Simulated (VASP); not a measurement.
Calculation: TPSS meta-GGA, VASP's PBE PAW potentials (set 64) (plane waves; VASP).

The input files of a VASP run:

INCAR:
```
SYSTEM = Yb
PREC = Accurate
ENCUT = 520
EDIFF = 1E-6
NELM = 100
ALGO = Normal
LREAL = .FALSE.
LASPH = .TRUE.
ISMEAR = 1
SIGMA = 0.1
METAGGA = TPSS
LMIXTAU = .TRUE.
LMAXMIX = 6
LWAVE = .FALSE.
LCHARG = .FALSE.
IBRION = 2
ISIF = 3
NSW = 60
EDIFFG = -0.01
```

File KPOINTS:
```
Automatic
0
G
 10 10 10
0 0 0
```

File POSCAR:
```
Yb
1.0
  0.0000000000   2.7400000000   2.7400000000
  2.7400000000   0.0000000000   2.7400000000
  2.7400000000   2.7400000000   0.0000000000
Yb
1
Direct
  0.0000000000   0.0000000000   0.0000000000
```

POTCAR, in this order: Yb_2 (PBE.64 set). Program: vasp_std.

The potential treats Yb as divalent, with its filled, non-magnetic 4f shell frozen in the core, so the 4f levels are missing from the bands. Energy and stress use the plane-wave basis of the starting cell.

Q: What does the run give for the energy per atom (σ→0), volume per atom, band gap (on the k-mesh)?

A: 
The energy per atom (σ→0) comes out as -3.496 eV/atom, the band gap (on the k-mesh) comes out as none (metal, semimetal or under 0.01 eV) and the volume per atom comes out as 38.90 Å³/atom.

File OSZICAR:
```
...
DAV:   2    -0.350290001384E+01    0.13562E-01   -0.11280E-02   768   0.979E-01    0.373E-01
DAV:   3    -0.349646626070E+01    0.64338E-02   -0.15625E-02   832   0.103E+00    0.137E-01
DAV:   4    -0.349628623943E+01    0.18002E-03   -0.11489E-03   760   0.325E-01    0.440E-02
DAV:   5    -0.349623420039E+01    0.52039E-04   -0.99120E-04   776   0.339E-01    0.290E-02
DAV:   6    -0.349654323161E+01   -0.30903E-03   -0.22715E-04   752   0.160E-01    0.411E-03
DAV:   7    -0.349654548658E+01   -0.22550E-05   -0.65666E-07   880   0.901E-03    0.412E-03
DAV:   8    -0.349654640655E+01   -0.91997E-06   -0.15319E-07   376   0.407E-03
   3 F= -.34965464E+01 E0= -.34964291E+01  d E =-.547869E-02
```

The solid is elemental Yb in the fcc structure. This run relaxes it. Symmetry was kept, so distortions that lower it aren't found.
